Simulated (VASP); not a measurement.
Method: AM05 GGA, VASP's PBE PAW potentials (set 64) (plane waves; VASP).

VASP input:

KPOINTS:
```
Automatic mesh
0
Gamma
12 12 12
0 0 0
```

POSCAR:
```
InAs
1
    0.0000000000     3.0523106203     3.0523106203
    3.0523106203     0.0000000000     3.0523106203
    3.0523106203     3.0523106203     0.0000000000
In As
1 1
Direct
  0.0000000000   0.0000000000   0.0000000000
  0.2500000000   0.2500000000   0.2500000000
```

### INCAR
```
# general
SYSTEM  = InAs
PREC    = Accurate
ENCUT   = 520
LREAL   = F
LASPH   = T

# electronic loop
EDIFF   = 1E-7
NELM    = 100
ALGO    = Normal
LMAXMIX = 4

# smearing
ISMEAR  = -5

# functional
GGA     = AM

# ions
ISIF    = 2

# output
LWAVE   = F
LCHARG  = T
LORBIT  = 11
NEDOS   = 601
```

POTCAR, in this order: In_d As (PBE.64 set). Program: vasp_std.

The resulting files:

File OUTCAR:
```
 ion  position               nearest neighbor table
   1  0.000  0.000  0.000-   2 2.64   2 2.64   2 2.64   2 2.64
   2  0.250  0.250  0.250-   1 2.64   1 2.64   1 2.64   1 2.64
  LATTYP: Found a face centered cubic cell.
 ALAT       =     6.1046212406
 Subroutine PRICEL returns:
 Original cell was already a primitive cell.
 Subroutine GETGRP returns: Found 24 space group operations
The static configuration has the point symmetry T_d .
The dynamic configuration has the point symmetry T_d .
 Subroutine INISYM returns: Found 24 space group operations
 Subroutine IBZKPT returns following result:
 Found     72 irreducible k-points:

 Following reciprocal coordinates:
            Coordinates               Weight
  0.000000  0.000000  0.000000      1.000000
  0.083333  0.000000  0.000000      8.000000
  0.166667  0.000000  0.000000      8.000000
  0.250000  0.000000  0.000000      8.000000
  0.333333  0.000000  0.000000      8.000000
  0.416667  0.000000  0.000000      8.000000
  0.500000  0.000000  0.000000      4.000000
  0.083333  0.083333  0.000000      6.000000
  0.166667  0.083333  0.000000     24.000000
...
```

File OSZICAR:
```
       N       E                     dE             d eps       ncg     rms          rms(c)
DAV:   1     0.112852280024E+03    0.11285E+03   -0.84682E+03  1877   0.146E+03
DAV:   2     0.148941333296E+00   -0.11270E+03   -0.10971E+03  1947   0.323E+02
DAV:   3    -0.802619381438E+01   -0.81751E+01   -0.81236E+01  2467   0.909E+01
DAV:   4    -0.823674453691E+01   -0.21055E+00   -0.21042E+00  2106   0.166E+01
DAV:   5    -0.824650923074E+01   -0.97647E-02   -0.97644E-02  2798   0.315E+00    0.421E+00
DAV:   6    -0.799788034438E+01    0.24863E+00   -0.44821E-01  2789   0.130E+01    0.233E+00
DAV:   7    -0.797353516173E+01    0.24345E-01   -0.13329E-01  2637   0.374E+00    0.666E-01
DAV:   8    -0.797443696134E+01   -0.90180E-03   -0.14203E-02  2180   0.169E+00    0.207E-01
DAV:   9    -0.797537518691E+01   -0.93823E-03   -0.16362E-03  2232   0.460E-01    0.118E-01
DAV:  10    -0.797554814282E+01   -0.17296E-03   -0.22380E-04  2276   0.177E-01    0.790E-02
DAV:  11    -0.797562837940E+01   -0.80237E-04   -0.25339E-04  2032   0.154E-01    0.535E-02
DAV:  12    -0.797562771563E+01    0.66377E-06   -0.12320E-05  2017   0.275E-02    0.152E-02
DAV:  13    -0.797562812360E+01   -0.40797E-06   -0.28502E-06  2227   0.115E-02    0.671E-03
DAV:  14    -0.797562831677E+01   -0.19318E-06   -0.43964E-07  2137   0.584E-03    0.258E-03
DAV:  15    -0.797562842317E+01   -0.10639E-06   -0.46756E-08  1431   0.236E-03    0.764E-04
DAV:  16    -0.797562846525E+01   -0.42078E-07   -0.11158E-08  1026   0.113E-03
   1 F= -.79756285E+01 E0= -.79756285E+01  d E =0.000000E+00
```

### OUTCAR
```
------------------------ aborting loop because EDIFF is reached ----------------------------------------
  FORCE on cell =-STRESS in cart. coord.  units (eV):
  Direction    XX          YY          ZZ          XY          YZ          ZX
  --------------------------------------------------------------------------------------
  Total       -0.0115105     -0.0115105     -0.0115105      0.0000000      0.0000000     -0.0000000
  in kB       -0.3242574     -0.3242574     -0.3242574      0.0000000      0.0000000     -0.0000000
  external PRESSURE =      -0.3242574 kB  Pullay stress =       0.0000000 kB
  volume of cell :       56.87
      direct lattice vectors                 reciprocal lattice vectors
     0.000000000  3.052310620  3.052310620    -0.163810327  0.163810327  0.163810327
     3.052310620  0.000000000  3.052310620     0.163810327 -0.163810327  0.163810327
     3.052310620  3.052310620  0.000000000     0.163810327  0.163810327 -0.163810327
  FREE ENERGIE OF THE ION-ELECTRON SYSTEM (eV)
  ---------------------------------------------------
  free  energy   TOTEN  =        -7.9756284652 eV

  energy  without entropy=       -7.9756284652  energy(sigma->0) =       -7.97562847

 total charge

# of ion       s       p       d       tot
------------------------------------------
    1        0.850   0.711   9.886  11.447
    2        1.223   1.549   0.021   2.792
--------------------------------------------------
tot          2.073   2.260   9.907  14.240
```
(Selected blocks of OUTCAR.)

### OUTCAR
```
 val. band max:        4.1549754978   @ k =   0.0000   0.0000   0.0000

 cond. band min:       4.1549756881   @ k =   0.0000   0.0000   0.0000


 Fermi energy:         4.1562074114

 k-point     1 :       0.0000    0.0000    0.0000
  band No.  band energies     occupation
      1     -10.1424      2.00000
      2     -10.1424      2.00000
      3     -10.1424      2.00000
      4     -10.0285      2.00000
      5     -10.0285      2.00000
      6      -7.5293      2.00000
      7       3.7931      2.00000
      8       4.1550      2.00000
      9       4.1550      2.00000
     10       4.1550      0.00000
     11       8.0254      0.00000
     12       8.0254      0.00000
     13       8.0254      0.00000

 k-point     2 :       0.0833    0.0000    0.0000
  band No.  band energies     occupation
      1     -10.1507      2.00000
      2     -10.1399      2.00000
      3     -10.1399      2.00000
      4     -10.0286      2.00000
      5     -10.0286      2.00000
      6      -7.4601      2.00000
      7       2.8314      2.00000
      8       4.0674      2.00000
      9       4.0674      2.00000
     10       4.8788     -0.00000
     11       8.0545      0.00000
     12       8.1559      0.00000
     13       8.1560      0.00000

 k-point     3 :       0.1667    0.0000    0.0000
  band No.  band energies     occupation
      1     -10.1728      2.00000
      2     -10.1335      2.00000
      3     -10.1335      2.00000
      4     -10.0285      2.00000
      5     -10.0285      2.00000
      6      -7.2602      2.00000
      7       1.6422      2.00000
      8       3.8539      2.00000
      9       3.8539      2.00000
     10       5.3020      0.00000
     11       8.4119      0.00000
     12       8.4565      0.00000
     13       8.4565      0.00000

 k-point     4 :       0.2500    0.0000    0.0000
  band No.  band energies     occupation
      1     -10.2013      2.00000
      2     -10.1256      2.00000
      3     -10.1256      2.00000
...
```

For a metal the tetrahedron method with Blöchl corrections gives inexact stress and forces. Unless said otherwise, spin-orbit coupling is left out, though it shifts the bands of the heavy elements here.

The compound is InAs in the zinc blende structure. It was relaxed first.
